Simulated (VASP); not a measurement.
Input of a VASP 6.6.1 run:

File INCAR:

```
PREC = Accurate
ENCUT = 520
EDIFF = 1E-7
ISMEAR = 0
SIGMA = 0.1
LREAL = False
LASPH = True
NELM = 100
ALGO = Fast
ISIF = 2
LWAVE = False
LCHARG = False
LDIPOL = True
IDIPOL = 3
DIPOL = 0.5 0.5 0.500
GGA = PE
IVDW = 12
NBANDS = 20
```

Contents of KPOINTS:

```
Automatic mesh
0
Gamma
  6 6 1
```

File POSCAR:

```
SnTeS
1.0
    3.5909529841      0.0000000000      0.0000000000
   -1.7954764921      3.1098565081      0.0000000000
    0.0000000000      0.0000000000     32.0000000000
Sn S Te
1 1 1
Direct
    0.0000000000      0.0000000000      0.5096882762
    0.3333333333      0.6666666667      0.5580900697
    0.3333333333      0.6666666667      0.4322216541
```

Potentials or basis: VASP PAW PBE potentials, release 64 (Sn_d, S, Te).

The run is started by

```sh
$ cat potpaw_PBE.64/Sn_d/POTCAR potpaw_PBE.64/S/POTCAR potpaw_PBE.64/Te/POTCAR > POTCAR
$ mpirun -np 1 vasp_std > vasp.out
```

Question: Estimate the dispersion energy per atom.

Answer: -0.279 eV.

Question: Predict the band gap on the k mesh.

Answer: None (metal or under the smearing width).

Question: What does it give for the largest force?

Answer: 0.014 eV/Å.

Forces on the atoms (eV/Å):
```
Sn   0.000  0.000 -0.013
S    0.000  0.000 -0.002
Te   0.000  0.000  0.014
```

Spin-orbit coupling is left out, which matters for the levels of Te.

Run time: the PBE+D3(BJ) single point behind this (3 atoms in its input) took 72 s of wall time on one MPI rank of AMD EPYC 9R45 (Zen 5). The host was shared with other jobs, which can slow a run.
